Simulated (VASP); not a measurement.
A VASP calculation is set up with these files.

**KPOINTS**
```
Automatic mesh
0
Gamma
7 7 4
0 0 0
```

**INCAR**
```
SYSTEM = BeO
PREC = Accurate
ENCUT = 520
EDIFF = 1E-6
NELM = 100
ALGO = Normal
LREAL = .FALSE.
LASPH = .TRUE.
ISMEAR = 0
SIGMA = 0.05
GGA = PE
LWAVE = .FALSE.
LCHARG = .FALSE.
ISIF = 2
IBRION = 2
NSW = 0
EDIFFG = -0.01
```

File POSCAR:
```
BeO
1
    1.3500000000    -2.3382690000     0.0000000000
    1.3500000000     2.3382690000     0.0000000000
    0.0000000000     0.0000000000     4.3800000000
Be O
2 2
Direct
  0.7004197747   0.3884691142   0.5000000000
  0.3333330000   0.6666670000   0.0000000000
  0.6666670000   0.3333330000   0.8780000000
  0.3333330000   0.6666670000   0.3780000000
```

POTCAR, in this order: Be O (PBE.64 set). Program: vasp_std.

Output of the run:

File standard output:
```
 POSCAR found type information on POSCAR BeO
 POSCAR found :  2 types and       4 ions
 Reading from existing POTCAR
 Reading from existing POTCAR
 LDA part: xc-table for (Slater+PW92), standard interpolation
 POSCAR, INCAR and KPOINTS ok, starting setup
 WAVECAR not read
 entering main loop
       N       E                     dE             d eps       ncg     rms          rms(c)
DAV:   1     0.604104325460E+02    0.60410E+02   -0.88682E+03  2400   0.127E+03
DAV:   2    -0.273764006783E+02   -0.87787E+02   -0.82169E+02  3008   0.281E+02
DAV:   3    -0.305783076121E+02   -0.32019E+01   -0.31887E+01  3156   0.575E+01
DAV:   4    -0.306033624828E+02   -0.25055E-01   -0.25045E-01  2860   0.574E+00
DAV:   5    -0.306036721448E+02   -0.30966E-03   -0.30963E-03  3116   0.550E-01    0.917E+00
DAV:   6    -0.283822642964E+02    0.22214E+01   -0.75786E+00  2812   0.250E+01    0.292E+00
DAV:   7    -0.283663284601E+02    0.15936E-01   -0.15489E-01  2852   0.394E+00    0.186E+00
DAV:   8    -0.283737425765E+02   -0.74141E-02   -0.42518E-02  2580   0.297E+00    0.266E-01
DAV:   9    -0.283726603806E+02    0.10822E-02   -0.35300E-03  3140   0.600E-01    0.708E-02
DAV:  10    -0.283729547875E+02   -0.29441E-03   -0.67045E-04  2732   0.233E-01    0.450E-02
DAV:  11    -0.283729320095E+02    0.22778E-04   -0.98509E-05  3064   0.959E-02    0.849E-03
DAV:  12    -0.283729326260E+02   -0.61649E-06   -0.44212E-06  2768   0.226E-02
   1 F= -.28372933E+02 E0= -.28372933E+02  d E =-.557313E-21
```

File OUTCAR:
```
------------------------ aborting loop because EDIFF is reached ----------------------------------------
  FORCE on cell =-STRESS in cart. coord.  units (eV):
  Direction    XX          YY          ZZ          XY          YZ          ZX
  --------------------------------------------------------------------------------------
  Total        0.7410642      0.9332474      0.7043466     -0.3496385     -0.0029522     -0.1666883
  in kB       42.9372332     54.0723225     40.8098157    -20.2580405     -0.1710521     -9.6579171
  external PRESSURE =      45.9397905 kB  Pullay stress =       0.0000000 kB
  volume of cell :       27.65
      direct lattice vectors                 reciprocal lattice vectors
     1.350000000 -2.338269000  0.000000000     0.370370370 -0.213833396  0.000000000
     1.350000000  2.338269000  0.000000000     0.370370370  0.213833396  0.000000000
     0.000000000  0.000000000  4.380000000     0.000000000  0.000000000  0.228310502
 POSITION                                       TOTAL-FORCE (eV/Angst)
 -----------------------------------------------------------------------------------
      1.47000     -0.72942      2.19000        -1.147463     -0.336074      0.204819
      1.35000      0.77942      0.00000         0.027825      0.008116      0.014196
      1.35000     -0.77942      3.84564         0.211501      0.087845     -0.036537
      1.35000      0.77942      1.65564         0.908136      0.240113     -0.182478
 -----------------------------------------------------------------------------------
    total drift:                                0.000531      0.000188      0.000626
  FREE ENERGIE OF THE ION-ELECTRON SYSTEM (eV)
  ---------------------------------------------------
  free  energy   TOTEN  =       -28.3729326260 eV

  energy  without entropy=      -28.3729326260  energy(sigma->0) =      -28.37293263
```
(Selected blocks of OUTCAR.)

### Question
The run ends quietly. Is anything wrong with it?

### Answer
The cause: NSW = 0, so the ions never move. The run ends without an error. Against the sound run, the energy per atom (σ→0) rises by 0.021 eV/atom; the pressure rises by 1.12 GPa; the largest force rises by 1.204 eV/Å. To mend it, set NSW = 40.

The mended run (PBE GGA, plane waves, VASP's PBE PAW potentials (set 64)) converges, and its OSZICAR ends with
```
  11 F= -.28455967E+02 E0= -.28455967E+02  d E =-.949477E-04
```

The compound is BeO in the wurtzite structure. The cell was not relaxed at this level, atoms are displaced from their ideal sites.
